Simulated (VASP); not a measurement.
Method: SCAN meta-GGA, VASP's PBE PAW potentials (set 64) (plane waves; VASP).

The input files of a VASP run:

KPOINTS:
```
Automatic mesh
0
Gamma
6 6 6
0 0 0
```

INCAR:
```
! general
SYSTEM  = Sn
PREC    = Accurate
ENCUT   = 520
LREAL   = .FALSE.
LASPH   = .TRUE.

! electronic loop
EDIFF   = 1E-6
NELM    = 100
ALGO    = Normal
LMAXMIX = 4
LMIXTAU = .TRUE.

! smearing
ISMEAR  = 0
SIGMA   = 0.05

! functional
METAGGA = SCAN

! ions
IBRION  = 2
NSW     = 60
ISIF    = 3
EDIFFG  = -0.01

! output
LWAVE   = .FALSE.
LCHARG  = .FALSE.
```

### POSCAR
```
Sn
1
    0.0000000000     3.2445000000     3.2445000000
    3.2445000000     0.0000000000     3.2445000000
    3.2445000000     3.2445000000     0.0000000000
Sn
2
Direct
  0.0000000000   0.0000000000   0.0000000000
  0.2500000000   0.2500000000   0.2500000000
```

POTCAR, in this order: Sn_d (PBE.64 set). Program: vasp_std.

What VASP printed:

File OSZICAR:
```
...
DAV:  15    -0.717207563199E+02    0.21265E-02   -0.83279E-03   630   0.104E+00    0.125E-01
DAV:  16    -0.717332204340E+02   -0.12464E-01   -0.20905E-02   576   0.165E+00    0.126E-01
DAV:  17    -0.717314433817E+02    0.17771E-02   -0.57730E-04   604   0.272E-01    0.127E-01
DAV:  18    -0.717281723679E+02    0.32710E-02   -0.11457E-03   576   0.440E-01    0.126E-01
DAV:  19    -0.717303873186E+02   -0.22150E-02   -0.97529E-04   576   0.397E-01    0.123E-01
DAV:  20    -0.717289292596E+02    0.14581E-02   -0.22472E-02   576   0.183E+00    0.158E-01
DAV:  21    -0.717300734351E+02   -0.11442E-02   -0.27925E-03   576   0.626E-01    0.124E-01
DAV:  22    -0.717283618878E+02    0.17115E-02   -0.48868E-03   576   0.851E-01    0.830E-02
DAV:  23    -0.717274044001E+02    0.95749E-03   -0.42975E-03   576   0.786E-01    0.718E-02
DAV:  24    -0.717327299551E+02   -0.53256E-02   -0.18451E-02   576   0.162E+00    0.787E-02
DAV:  25    -0.717317937797E+02    0.93618E-03   -0.39560E-04   582   0.222E-01    0.701E-02
DAV:  26    -0.717324196596E+02   -0.62588E-03   -0.86385E-04   576   0.332E-01    0.599E-02
DAV:  27    -0.717324492937E+02   -0.29634E-04   -0.17675E-05   626   0.414E-02    0.591E-02
DAV:  28    -0.717324934974E+02   -0.44204E-04   -0.29816E-06   460   0.191E-02    0.609E-02
DAV:  29    -0.717323129818E+02    0.18052E-03   -0.39014E-04   576   0.238E-01    0.445E-02
DAV:  30    -0.717320180103E+02    0.29497E-03   -0.17299E-04   576   0.160E-01    0.318E-02
DAV:  31    -0.717319852193E+02    0.32791E-04   -0.33202E-05   626   0.721E-02    0.288E-02
DAV:  32    -0.717320566353E+02   -0.71416E-04   -0.44753E-05   576   0.761E-02    0.258E-02
DAV:  33    -0.717319472108E+02    0.10942E-03   -0.76010E-04   576   0.323E-01    0.679E-03
DAV:  34    -0.717320080451E+02   -0.60834E-04   -0.12203E-04   576   0.113E-01    0.565E-03
DAV:  35    -0.717319827004E+02    0.25345E-04   -0.10576E-05   580   0.360E-02    0.512E-03
DAV:  36    -0.717319828676E+02   -0.16714E-06   -0.29810E-05   576   0.606E-02    0.386E-03
DAV:  37    -0.717319708044E+02    0.12063E-04   -0.85729E-06   536   0.307E-02    0.219E-03
DAV:  38    -0.717319774396E+02   -0.66352E-05   -0.36638E-06   448   0.212E-02    0.211E-03
DAV:  39    -0.717319842132E+02   -0.67736E-05   -0.18755E-06   448   0.175E-02    0.244E-03
DAV:  40    -0.717319872622E+02   -0.30490E-05   -0.20765E-07   288   0.702E-03    0.230E-03
DAV:  41    -0.717319840381E+02    0.32241E-05   -0.23868E-07   288   0.597E-03    0.133E-03
DAV:  42    -0.717319828764E+02    0.11617E-05   -0.41790E-08   288   0.273E-03    0.985E-04
DAV:  43    -0.717319815113E+02    0.13652E-05   -0.14607E-07   288   0.448E-03    0.572E-04
DAV:  44    -0.717319814412E+02    0.70101E-07   -0.16985E-07   288   0.487E-03
   1 F= -.71731981E+02 E0= -.71731720E+02  d E =-.717320E+02
       N       E                     dE             d eps       ncg     rms          rms(c)
DAV:   1    -0.722688768881E+02   -0.53690E+00   -0.12136E+01   632   0.648E+01    0.367E+00
DAV:   2    -0.718947166092E+02    0.37416E+00   -0.10671E+00   664   0.166E+01    0.178E+00
DAV:   3    -0.717658011206E+02    0.12892E+00   -0.52841E-01   730   0.921E+00    0.394E-01
DAV:   4    -0.717400915486E+02    0.25710E-01   -0.23684E-01   576   0.473E+00    0.239E-01
DAV:   5    -0.717411289021E+02   -0.10374E-02   -0.58330E-02   576   0.256E+00    0.106E-01
DAV:   6    -0.717394783777E+02    0.16505E-02   -0.41904E-02   576   0.234E+00    0.723E-02
DAV:   7    -0.717395411547E+02   -0.62777E-04   -0.40840E-02   576   0.251E+00    0.460E-02
DAV:   8    -0.717373931125E+02    0.21480E-02   -0.15905E-02   576   0.144E+00    0.412E-02
DAV:   9    -0.717368575183E+02    0.53559E-03   -0.29708E-03   576   0.595E-01    0.196E-02
DAV:  10    -0.717374591288E+02   -0.60161E-03   -0.17997E-03   614   0.404E-01    0.128E-02
DAV:  11    -0.717372697538E+02    0.18937E-03   -0.10173E-03   576   0.328E-01    0.143E-02
DAV:  12    -0.717372597645E+02    0.99893E-05   -0.40770E-05   664   0.648E-02    0.180E-02
DAV:  13    -0.717372470622E+02    0.12702E-04   -0.40274E-05   576   0.758E-02    0.125E-02
DAV:  14    -0.717372463863E+02    0.67592E-06   -0.44735E-07   306   0.878E-03
   2 F= -.71737246E+02 E0= -.71736985E+02  d E =-.526495E-02
       N       E                     dE             d eps       ncg     rms          rms(c)
DAV:   1    -0.718182823201E+02   -0.81035E-01   -0.16017E+00   684   0.220E+01    0.137E+00
DAV:   2    -0.717589525385E+02    0.59330E-01   -0.17951E-01   664   0.662E+00    0.645E-01
DAV:   3    -0.717547961755E+02    0.41564E-02   -0.10051E-01   626   0.390E+00    0.151E-01
DAV:   4    -0.717414541746E+02    0.13342E-01   -0.37614E-02   576   0.221E+00    0.837E-02
DAV:   5    -0.717413821861E+02    0.71989E-04   -0.12335E-02   576   0.129E+00    0.264E-02
DAV:   6    -0.717395085061E+02    0.18737E-02   -0.76527E-03   576   0.110E+00    0.226E-02
DAV:   7    -0.717390334758E+02    0.47503E-03   -0.13905E-03   576   0.479E-01    0.135E-02
DAV:   8    -0.717389589534E+02    0.74522E-04   -0.16172E-04   576   0.155E-01    0.122E-02
DAV:   9    -0.717388284340E+02    0.13052E-03   -0.55563E-04   576   0.296E-01    0.463E-03
DAV:  10    -0.717386023039E+02    0.22613E-03   -0.67209E-04   576   0.345E-01    0.529E-03
DAV:  11    -0.717385929501E+02    0.93538E-05   -0.68632E-05   576   0.102E-01    0.750E-03
DAV:  12    -0.717386382111E+02   -0.45261E-04   -0.13036E-05   580   0.491E-02    0.468E-03
DAV:  13    -0.717386435121E+02   -0.53010E-05   -0.87857E-06   448   0.374E-02    0.294E-03
DAV:  14    -0.717386377454E+02    0.57667E-05   -0.35673E-06   448   0.249E-02    0.276E-03
DAV:  15    -0.717386373541E+02    0.39135E-06   -0.19618E-07   288   0.697E-03
   3 F= -.71738637E+02 E0= -.71738376E+02  d E =-.665591E-02
       N       E                     dE             d eps       ncg     rms          rms(c)
DAV:   1    -0.717536155127E+02   -0.14978E-01   -0.30969E-01   644   0.994E+00    0.598E-01
DAV:   2    -0.717421757701E+02    0.11440E-01   -0.32959E-02   648   0.285E+00    0.285E-01
DAV:   3    -0.717397330123E+02    0.24428E-02   -0.18993E-02   600   0.168E+00    0.702E-02
DAV:   4    -0.717380553499E+02    0.16777E-02   -0.72392E-03   576   0.920E-01    0.390E-02
DAV:   5    -0.717383529087E+02   -0.29756E-03   -0.20894E-03   576   0.505E-01    0.129E-02
DAV:   6    -0.717382846284E+02    0.68280E-04   -0.14284E-03   576   0.445E-01    0.121E-02
DAV:   7    -0.717383895100E+02   -0.10488E-03   -0.60391E-04   576   0.312E-01    0.586E-03
DAV:   8    -0.717383911878E+02   -0.16778E-05   -0.15348E-04   576   0.151E-01    0.581E-03
DAV:   9    -0.717384398962E+02   -0.48708E-04   -0.13655E-04   576   0.145E-01    0.312E-03
DAV:  10    -0.717384633983E+02   -0.23502E-04   -0.11952E-04   576   0.137E-01    0.185E-03
DAV:  11    -0.717384643806E+02   -0.98237E-06   -0.87331E-06   448   0.326E-02
   4 F= -.71738464E+02 E0= -.71738203E+02  d E =-.648294E-02
       N       E                     dE             d eps       ncg     rms          rms(c)
DAV:   1    -0.717392657189E+02   -0.80232E-03   -0.16196E-02   652   0.225E+00    0.137E-01
DAV:   2    -0.717388647932E+02    0.40093E-03   -0.17408E-03   648   0.656E-01    0.653E-02
DAV:   3    -0.717388532268E+02    0.11566E-04   -0.10109E-03   608   0.388E-01    0.163E-02
DAV:   4    -0.717387287899E+02    0.12444E-03   -0.38847E-04   576   0.218E-01    0.923E-03
DAV:   5    -0.717386494316E+02    0.79358E-04   -0.12789E-04   576   0.130E-01    0.275E-03
DAV:   6    -0.717386196073E+02    0.29824E-04   -0.93874E-05   576   0.120E-01    0.278E-03
DAV:   7    -0.717385798390E+02    0.39768E-04   -0.31105E-05   576   0.720E-02    0.120E-03
DAV:   8    -0.717385749523E+02    0.48866E-05   -0.86941E-06   480   0.374E-02    0.116E-03
DAV:   9    -0.717385641530E+02    0.10799E-04   -0.48536E-06   448   0.268E-02    0.602E-04
DAV:  10    -0.717385532510E+02    0.10902E-04   -0.28679E-06   448   0.216E-02    0.377E-04
DAV:  11    -0.717385525789E+02    0.67208E-06   -0.23436E-07   288   0.637E-03
   5 F= -.71738553E+02 E0= -.71738291E+02  d E =-.657114E-02
```

OUTCAR:
```
------------------------ aborting loop because EDIFF is reached ----------------------------------------
  FORCE on cell =-STRESS in cart. coord.  units (eV):
  Direction    XX          YY          ZZ          XY          YZ          ZX
  --------------------------------------------------------------------------------------
  Total        0.0007815      0.0007815      0.0007815      0.0000000     -0.0000000      0.0000000
  in kB        0.0177750      0.0177750      0.0177750      0.0000000     -0.0000000      0.0000000
  external PRESSURE =       0.0177750 kB  Pullay stress =       0.0000000 kB
  volume of cell :       70.44
      direct lattice vectors                 reciprocal lattice vectors
    -0.000000000  3.277980035  3.277980035    -0.152532961  0.152532961  0.152532961
     3.277980035  0.000000000  3.277980035     0.152532961 -0.152532961  0.152532961
     3.277980035  3.277980035  0.000000000     0.152532961  0.152532961 -0.152532961
 POSITION                                       TOTAL-FORCE (eV/Angst)
 -----------------------------------------------------------------------------------
      0.00000      0.00000      0.00000         0.000000      0.000000      0.000000
      1.63899      1.63899      1.63899        -0.000000     -0.000000     -0.000000
 -----------------------------------------------------------------------------------
    total drift:                                0.000000      0.000000      0.000000
  FREE ENERGIE OF THE ION-ELECTRON SYSTEM (eV)
  ---------------------------------------------------
  free  energy   TOTEN  =       -71.7385525789 eV

  energy  without entropy=      -71.7380301530  energy(sigma->0) =      -71.73829137

 reached required accuracy - stopping structural energy minimisation
```
(Selected blocks of OUTCAR.)

### CONTCAR
```
Sn
   1.00000000000000
    -0.0000000000000000    3.2779800353748683    3.2779800353748683
     3.2779800353748683    0.0000000000000000    3.2779800353748683
     3.2779800353748683    3.2779800353748683    0.0000000000000000
  Sn
     2
Direct
     0.0000000000000000    0.0000000000000000    0.0000000000000000
     0.2500000000000000    0.2500000000000000    0.2500000000000000
```

Energy and stress use the plane-wave basis of the starting cell.

The compound is Sn in the diamond structure, grey tin, stable below 13 °C. This run relaxes it. Symmetry was kept, so distortions that lower it aren't found.
